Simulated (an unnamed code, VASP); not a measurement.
# MgS in two plane-wave programs, part 3 of 3

Wanted: the spread between two codes on one cell, functional and k mesh. The cell is taken from a series of runs on this material, whose earlier steps may have relaxed, scaled, displaced or heated it; both programs get it as it stands.

VASP 6.6.1 and the unnamed code.

So far: The starting structure; VASP: zone-centre phonons, PBE.

### 3. The unnamed code: zone-centre phonons, PBE

Level of this step: the unnamed code beside VASP: Kohn-Sham DFT, plane waves, PBE (unnamed code).

The unnamed code runs on its default PAW (the set named soft_2) files.

The same cell, functional and mesh now go to the unnamed code, which takes its cutoff from its data sets.

Input file input.yaml:

```yaml
crystal:
  lattice:
    - [2.5374112616, 2.5374112616, 0.0]
    - [-2.5374112616, 2.5374112616, 0.0]
    - [0.0, 0.0, 28.9999792]
  atoms:
    - { symbol: Mg, position: [0.0, 0.0, 0.2302859208] }
    - { symbol: Mg, position: [0.5, 0.5, 0.3076454995] }
    - { symbol: S, position: [0.5, 0.5, 0.2191985176] }
    - { symbol: S, position: [0.0, 0.0, 0.3187329027] }
  periodic: [true, true, false]
kpoints:
  mp_grid: { grid: [8, 8, 1] }
hamiltonian:
  xc: pbe
scf:
  occupations: { method: fixed }
output:
  eigenvalues: true
phonons:
  method: dfpt
  dielectric: true
```

Command:

```bash
> dft run input.yaml --threads 8 --pin off --max-ram 14336MiB --backend cpu --events-out ev --progress --plain --runs-dir out
```

Numbers of over 12 decimals in the logs are rounded to 6 here.

The log of the run:

```text
Warning: phonons.dielectric: true without phonons.rigid_motions: the static dielectric tensor ε⁰ will be withheld (ε∞, Z* and the rows of modes are given); for a crystal or a slab, whose only rigid motions are the translations, set phonons.rigid_motions: translations
Warning: crystal.symmetry: narrowed to the stabiliser of the run's FFT grids — unitary ops 16 → 8. A phonons.method: dfpt run fills in the rows of the dynamical matrix that it does not solve by its symmetry operations, which is exact only for operations that map its FFT grids onto themselves: filled in by any other, the frequencies could depend on the order in which like atoms are typed, or, by more than the grids' own error, on where the crystal sits among the grids' points. Excluded: 8 operations. The run can therefore solve more perturbations, solve them on more k-points, or both, and cost more. [rest of the remark cut]
Engine: dft, aarch64-unknown-linux-gnu
Pseudopotentials: kind: paw
Pseudopotential: Mg, paw, valence charge 10, recommended cutoff 420 eV (normal), Mg.paw
Pseudopotential: S, paw, valence charge 6, recommended cutoff 420 eV (normal), S.paw
Functional definition: PBE
  parameter kappa = 0.804
  parameter beta = 0.066725
  exchange = pbe_x(kappa = kappa, mu = beta*pi^2/3)
  correlation = pbe_c(beta = beta)
Crystal: 4 atoms, lattice volume = 373.430 Å³
Basis set: ecut = 420 eV, 7245 PW (Γ), exchange–correlation on 48×48×400 points (8 copies of the dense FFT grid, shifted against one another)
Bands: 20, of which v1, the nominal top of the filled ones, is band 16 counted from 1 (15 counted from 0)
Symmetry: 16 space group operations
k-points: 21 of 64 (irreducible under 2 space group operations, time reversal used)
Non-local potential: Mg, projectors of the file, l = 0: 3, l = 1: 2, l = 2: 1
Non-local potential: S, projectors of the file, l = 0: 2, l = 1: 2, l = 2: 2
PAW form: soft (Blöchl's): semilocal exchange-correlation on the pseudo side does not see the compensation charge
PAW one-centre angular grid: Mg, 110 points (default); XC on 64 Gauss nodes
PAW one-centre angular grid: S, 110 points (default); XC on 64 Gauss nodes
Initial density: superposition of atomic densities (neutral atoms: chi_scale 0, normalization atom), corrected by the library's trained network
Initial wavefunctions: pseudopotential atomic-orbital guess
Functional: x = pbe(κ = 0.804, μ = 0.219515), c = pbe(β = 0.066725)
SCF iter   1: F=—  HF=-5656.974711 eV  |F-HF|=—  |Δ(HF+E_count)|=         —  Δρ=6.05e-4  dr2=9.62e-4  ethr=1.77e-3  ⟨swp⟩=8.1  Hψ=2296  notcnv=0  defer=42
preconditioner: auto → Resta (q_TF=auto, 1.812 Å⁻¹)  ε∞=1.6  [insulator: Δε(μ)=3.374 eV  Ē_g=9.546 eV  n_scr=36 (ndim 8)  ℏωp=7.7 eV  f_vac=0.761  ε∞_Penn≈1.6  vacuum switching on, ρ_ref=6.6e-3 e/Å³]
SCF iter   2: F=—  HF=-5656.976098 eV  |F-HF|=—  |Δ(HF+E_count)|=   1.39e-3  Δρ=2.65e-4  dr2=2.12e-4  ethr=3.01e-6  ⟨swp⟩=4.5  Hψ=1324  notcnv=0  defer=42
SCF iter   3: F=—  HF=-5656.976598 eV  |F-HF|=—  |Δ(HF+E_count)|=   5.00e-4  Δρ=9.11e-5  dr2=3.81e-5  ethr=6.63e-7  ⟨swp⟩=3.3  Hψ=733  notcnv=0  defer=42
SCF iter   4: F=—  HF=-5656.976678 eV  |F-HF|=—  |Δ(HF+E_count)|=   8.02e-5  Δρ=2.72e-5  dr2=2.69e-6  ethr=1.19e-7  ⟨swp⟩=2.8  Hψ=660  notcnv=0  defer=42
SCF iter   5: F=—  HF=-5656.976663 eV  |F-HF|=—  |Δ(HF+E_count)|=   1.53e-5  Δρ=1.03e-5  dr2=4.67e-7  ethr=8.40e-9  ⟨swp⟩=3.1  Hψ=783  notcnv=0  defer=42
SCF iter   6: F=—  HF=-5656.976663 eV  |F-HF|=—  |Δ(HF+E_count)|=   4.23e-7  Δρ=1.88e-6  dr2=3.04e-8  ethr=1.46e-9  ⟨swp⟩=2.8  Hψ=695  notcnv=0  defer=42
SCF iter   7: F=—  HF=-5656.976663 eV  |F-HF|=—  |Δ(HF+E_count)|=   4.62e-8  Δρ=6.20e-7  dr2=2.48e-9  ethr=9.49e-11  ⟨swp⟩=2.6  Hψ=696  notcnv=0  defer=42
SCF iter   8: F=—  HF=-5656.976663 eV  |F-HF|=—  |Δ(HF+E_count)|=   7.26e-9  Δρ=1.65e-7  dr2=1.90e-10  ethr=7.75e-12  ⟨swp⟩=3.1  Hψ=774  notcnv=0  defer=42
SCF iter   9: F=-5656.976663 eV  HF=-5656.976663 eV  |F-HF|=2.91e-11  |Δ(HF+E_count)|=  1.46e-10  Δρ=3.94e-8  dr2=2.73e-12  ethr=1.00e-12  ⟨swp⟩=23.3  Hψ=4300  notcnv=0
SCF 1 converged in 9 iterations: F = -5656.976663 eV  dr2 = 2.73e-12
  greatest PAW one-centre occupation: 1.000 electrons in one spin orbital (limit 2), on the Mg atom at site 1 (counted from 0), in its partial waves of l = 0
DFPT response loops at Γ: preconditioner auto → none (the input reference at scf.mixing.eps_inf says where Resta's filter doesn't serve); β = 0.50; Broyden in place of MSR1
── the response to a field inside a basis, on 10×10×1 k-points: an SCF that follows is theirs, and a resumed run solves both again ──
Bands: 17, of which v1, the nominal top of the filled ones, is band 16 counted from 1 (15 counted from 0)
k-points: 15 of 100 (irreducible under 8 space group operations)
Initial density: handed on by an earlier stage of this run
Initial wavefunctions: pseudopotential atomic-orbital guess (no wavefunctions were taken with the density)
Eigensolver: Dense (15 Hₖ)
SCF iter   1: F=—  HF=-5656.972081 eV  |F-HF|=—  |Δ(HF+E_count)|=         —  Δρ=5.63e-5  dr2=2.41e-6  ethr=1.00e-1
preconditioner: auto → Resta (q_TF=auto, 1.812 Å⁻¹)  ε∞=1.8  [insulator: Δε(μ)=3.524 eV  Ē_g=8.651 eV  n_scr=36 (ndim 8)  ℏωp=7.7 eV  f_vac=0.760  ε∞_Penn≈1.8  vacuum switching on, ρ_ref=5.4e-3 e/Å³]
SCF iter   2: F=—  HF=-5656.972084 eV  |F-HF|=—  |Δ(HF+E_count)|=   3.26e-6  Δρ=2.94e-5  dr2=6.66e-7  ethr=7.53e-9
SCF iter   3: F=-5656.972086 eV  HF=-5656.972086 eV  |F-HF|=2.71e-8  |Δ(HF+E_count)|=   1.25e-6  Δρ=1.50e-6  dr2=3.47e-8  ethr=2.08e-9
SCF 1 converged in 3 iterations: F = -5656.972086 eV  dr2 = 3.47e-8
DFPT response loops at Γ: mixed as the last ones told, above
SCF converged after 9 iterations
Free energy (F): -5656.976663 eV
Harris-Foulkes:  -5656.976663 eV  (|F-HF|=2.91e-11)
Internal energy: -5656.976663 eV  (E = F + TS)
E sigma→0 (E₀):  -5656.976663 eV
Fermi energy:    -5.798640 eV
--- Per-component energies (eV) ---
  E_band       = -1044.476269
  E_kinetic    = 368.571952
  E_local      = -44459.302287  (includes V_loc(G=0)·N_el)
  E_nonlocal   = 247.004660
  E_hartree    = 21559.400735
  E_xc         = -254.402767
  E_vxc        = -252.526049  (∫ρ·V_xc dr)
  E_paw        = -1786.009957  (= ΣΔE_a)
  E_vpaw       = -67.026089  (= ΣTr[D̂ρ^β])
  E_aug_tail   = -0.000000  (compensation charges beyond the density's cutoff)
  E_ewald      = 18667.761001
  E_smearing   = -0.000000  (= −TS)
  E_closure    = 0.000000  (closes the sum)
  Σ components = -5656.976663   (vs F -5656.976663, Δ=0.00e0)
--- Band table (eV; the first three rows and the last of 21) ---
  k-point 0: bands = [... 12 lower, -6.5873, -6.5873, -5.9065, -5.9065, -2.2671, -1.5219 (-1.5219°), -0.5740, -0.5545]
  k-point 1: bands = [... 12 lower, -6.5800, -6.5197, -6.3310, -5.8777, -1.7571 (-1.7571°), -1.2306 (-1.2305°), -0.4594, 0.1010]
  k-point 2: bands = [... 12 lower, -7.4881, -6.3362, -6.2687, -5.8182, -1.1512 (-1.1512°), -0.9091 (-0.9091°), -0.0908, 0.5589]
  k-point 20: bands = [... 12 lower, -8.1339, -8.1339, -6.7398, -6.7398, -2.4248, -2.4248, -0.2980, -0.2980]
  ° read free of the cell's end (the report's vacuum.weakly_bound_levels)
--- Phonons (Γ-DFPT): 8 representative perturbations + reference, on 21 of 64 k-points (Σ response iterations 40) ---
  ASR residual: 1.861e-4 → 0.000e0 eV/Å²; symmetrization residual: 5.622e-6 eV/Å²
  The last average, over the group as it would stand without the narrowing to the FFT grids, took up to 3.084e-5 eV/Å² of the zone centre's force constants
  ASR residual per site (eV/Å²): 1.64e-4 1.67e-4 1.85e-4 1.86e-4
  Γ frequencies (cm⁻¹): 0.00 0.00 0.00 133.02 133.02 205.64 238.23 266.64 266.64 278.74 278.74 333.25
  ε∞ (high-frequency dielectric tensor):
        1.872799     0.000000     0.000000
        0.000000     1.872799     0.000000
        0.000000     0.000000     1.166509
  α∞ (the layer's polarisability for a field applied outside it; Å, Gaussian; ε∞ is over the cell's 29.000 Å):
        2.014198     0.000000     0.000000
        0.000000     2.014198     0.000000
        0.000000     0.000000     0.384260
  ε⁰ (static dielectric tensor): not given — the deck does not say what the cell's rigid motions are, and on a molecule in a box or a wire the rigid rotations would enter the sum over the modes at Γ. For a crystal or a slab, whose only rigid motions are the translations, set phonons.rigid_motions: translations.
  Born effective charges Z* (e; rows j = field, columns β = displacement):
    site 0:
         2.42933    0.00000   -0.00000
         0.00000    2.42933   -0.00000
         0.00000    0.00000    0.35287
    site 1:
         2.42933    0.00000    0.00000
         0.00000    2.42933    0.00000
        -0.00000   -0.00000    0.35287
    site 2:
        -2.42933   -0.00000   -0.00000
         0.00000   -2.42933   -0.00000
         0.00000   -0.00000   -0.35287
    site 3:
        -2.42933   -0.00000    0.00000
        -0.00000   -2.42933    0.00000
        -0.00000    0.00000   -0.35287
  Z* charge neutrality: 3.466e-3 e pre-enforcement
  solved inside a basis spanned on kpoints, on 10×10×1 k-points, its susceptibility summed on 12×12×1: ε∞ is read to err by 4.1e-3, Z* by 1.5e-2 e (field_mesh: kpoints solves on kpoints); Z* is corrected for what the basis lacks
  optical modes at Γ without the LO–TO term, one row a degenerate level:
      ω (cm⁻¹)  modes    IR ((D/Å)²/amu)
        133.02      2             0.0000
        205.64      1             0.0000
        238.23      1             0.0000
        266.64      2            39.3954
        278.74      2             0.0000
        333.25      1             0.4156
```

It took 35 s on 8 threads of Arm Neoverse V1, shared host; peak memory 1.2 GiB.

In the SCF lines HF is the Harris–Foulkes energy and dr2 the Hartree energy of the density residual, in eV; the loop may stop once dr2 is under the threshold and the program's other checks hold. Hψ counts applications of the Hamiltonian.

### 4. Side by side

Known differences besides the potentials themselves: fixed occupations in the unnamed code, narrow Gaussian smearing in VASP; the unnamed code cuts the interaction across the vacuum, VASP repeats the sheet without a dipole correction; VASP's response is taken on the typed mesh, the unnamed code refines its own for the field response alone; the data sets hold 32 valence electrons in the unnamed code (on its default PAW (the set named soft_2) files) and 16 in VASP; the cutoff is 420 eV in the unnamed code and 600 eV in VASP. Total energies have different zeros and are not compared.

The two programs side by side:

```tsv
quantity	unnamed code	VASP	difference
optical mode 1 to 2 (cm⁻¹)	133.0	133.4	-0.30 %
optical mode 3 (cm⁻¹)	205.6	205.6	+0.03 %
optical mode 4 (cm⁻¹)	238.2	238.0	+0.09 %
optical mode 5 to 6 (cm⁻¹)	266.6	266.6	+0.02 %
optical mode 7 to 8 (cm⁻¹)	278.7	278.8	-0.03 %
optical mode 9 (cm⁻¹)	333.2	329.4	+1.17 %
```

Not compared: the dielectric constant (it scales with the vacuum, whose height the programs need not share). Modes are paired by rising frequency, not by their patterns, so a pair may set unlike modes beside each other; they are those without the splitting of longitudinal modes. Where the cell holds vacuum, a pressure given here is an average over it and none of the material.

### 5. What came out

- r.m.s. difference of the optical zone-centre modes, each program's sorted by frequency (zone-centre phonons, PBE): 1.3 cm⁻¹
- difference in optical mode 9 (zone-centre phonons, PBE): +1.2 %

**Reading.** The r.m.s. difference of the optical zone-centre modes, each program's sorted by frequency is 1.3 cm⁻¹ (zone-centre phonons, PBE). The data sets hold unlike numbers of valence electrons (32 in the unnamed code and 16 in VASP), so part of the differences may come from the potentials. Among the rows given in per cent, the largest difference of the zone-centre phonons, PBE pair is in optical mode 9, +1.2 %. Such differences can come from data sets, numerical settings and the points named under the comparisons, not from the functional's error against experiment.

[Lines on the potential files, build, host, timing and source positions are cut from VASP's logs without a mark.]

[Logs are printed without paths, hosts, clocks, repeated set-up lines and the standing remarks that a program may print on its own settings, such as how far it seeks lower states.]

[Hosts, paths, dates, database ids (printed as entryN), source tags and the programs' standing remarks are cut or masked in the printed files.]

[VASP runs that did not converge can be left out without a line of their own.]
